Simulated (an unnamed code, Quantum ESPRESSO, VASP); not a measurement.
## MgPt7 (Fm-3m, 8 atoms in the cell) computed with different codes at matched settings

Self-consistent single point, at a second geometry (lattice scaled by 0.98). First geometry:

```
CELL_PARAMETERS angstrom
      0.00000     3.93653     3.93653
      3.93653     0.00000     3.93653
      3.93653     3.93653     0.00000
ATOMIC_POSITIONS crystal
  Mg 0.00000 0.00000 0.00000
  Pt 0.50000 0.00000 0.00000
  Pt 0.50000 0.00000 0.50000
  Pt 0.00000 0.50000 0.50000
  Pt 0.00000 0.50000 0.00000
  Pt 0.50000 0.50000 0.00000
  Pt 0.00000 0.00000 0.50000
  Pt 0.50000 0.50000 0.50000
```

Shared settings, as the unnamed code writes them: kpoints.mp_grid.grid = 6 6 6; scf.occupations.method = gaussian; scf.occupations.width = 0.272 eV. Potentials and cutoffs stand in the table.

| code | model | ΔF from the first geometry (meV/atom) | pressure (GPa) | cutoff |
|---|---|---|---|---|
| Quantum ESPRESSO | PBEsol, GBRV 1.5 ultrasoft (PBESOL) pseudopotentials | 19.5 | 11.20 | 40 Ry |
| VASP | PBEsol, VASP's PBE PAW potentials (set 64) | 20.7 | 11.69 | 300 eV |
| unnamed code | PBEsol, default PAW files made with PBE | 22.4 | 12.63 | default |

For Quantum ESPRESSO (by 0.9 GPa) and VASP (by 0.6 GPa) the energy change implies a higher mean pressure, against the two pressures, than for the other programs: a sign of finite-basis (Pulay) stress.

On the unnamed code's run: spin-orbit coupling is off. Spin polarisation is off.

The spread over the programs that give each value: ΔF from the first geometry within 2.9 meV/atom; pressure within 1.43 GPa.

The unnamed code's pressure is given at a fixed set of plane waves, as the other plane-wave codes print theirs; with its correction for the finite basis it is 12.69 GPa.

VASP's run is marked for a possible Pulay error in its stress at this cutoff; no cutoff test was made.

The starting cell comes from a database of computed structures (which also holds hypothetical and non-ambient phases and stackings), without a prior relaxation at this level. For this run, on top of that: lattice scaled by 0.98.

Left out of this page: GPAW, Elk, FLEUR and SIESTA (not drawn, or without a comparable value).

Keys are those of the unnamed code.
